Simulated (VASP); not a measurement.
Given:

```
MnSb
1.0
    2.03971    -3.53288     0.00000
    2.03971     3.53288     0.00000
    0.00000     0.00000     5.59614
Mn Sb
2 2
Direct
  0.00000   0.00000   0.50000
  0.00000   0.00000   0.00000
  0.33333   0.66667   0.25000
  0.66667   0.33333   0.75000
```
Starting moments (μB, in the order of the record's atoms Mn Mn Sb Sb): 3.2 3.2 -0.1 -0.1.

All values below come from PBE GGA, VASP's PBE PAW potentials (set 64) (plane waves; VASP 6.6.1). Run with 480 eV cut-off, 8×8×6 Γ-centred mesh, first-order Methfessel-Paxton smearing of 0.10 eV, potentials Mn_pv Sb.

Unless said otherwise, spin-orbit coupling is left out, though it shifts the bands of the heavy elements here.

Each row applies one change to this cell, which was relaxed at other settings and keeps the small stress of the first row; at a fixed cut-off the stress holds a Pulay part, so it need not integrate to ΔE exactly. Stress is in GPa, positive when the cell is compressed.

```csv
change,ΔE (meV/atom),σxx,σyy,σzz,"largest shear component, with its sign (GPa)",largest force (eV/Å),moment (μB)
none,0.0,0.14,0.14,-0.13,0.00,0.000,6.25
isotropic strain of +1.0 %,[?],[?],[?],[?],[?],[?],[?]
atom 2 (Mn) moved by 0.025 Å along z,0.5,0.13,0.13,-0.11,0.00,0.169,6.25
atom 2 (Mn) moved by 0.100 Å along y,[?],[?],[?],[?],[?],[?],[?]
atom 4 (Sb) moved by -0.050 Å along y,2.2,-0.44,0.79,-0.06,0.00,0.356,6.25
```

What belongs in the gaps?

- isotropic strain of +1.0 %, ΔE (meV/atom): 3.1
- isotropic strain of +1.0 %, σxx: -1.63
- isotropic strain of +1.0 %, σyy: -1.63
- isotropic strain of +1.0 %, σzz: -2.03
- isotropic strain of +1.0 %, largest shear component, with its sign (GPa): 0.00
- isotropic strain of +1.0 %, largest force (eV/Å): 0.000
- isotropic strain of +1.0 %, moment (μB): 6.42
- atom 2 (Mn) moved by 0.100 Å along y, ΔE (meV/atom): 8.0
- atom 2 (Mn) moved by 0.100 Å along y, σxx: 0.22
- atom 2 (Mn) moved by 0.100 Å along y, σyy: 0.36
- atom 2 (Mn) moved by 0.100 Å along y, σzz: 0.06
- atom 2 (Mn) moved by 0.100 Å along y, largest shear component, with its sign (GPa): -0.18
- atom 2 (Mn) moved by 0.100 Å along y, largest force (eV/Å): 0.634
- atom 2 (Mn) moved by 0.100 Å along y, moment (μB): 6.24

Failed runs are left out, and for metals the shear rows, which the mesh's noise covers.

The compound is MnSb in the NiAs type structure. The spin order is the one that the start imposed; others were not tried in this run.
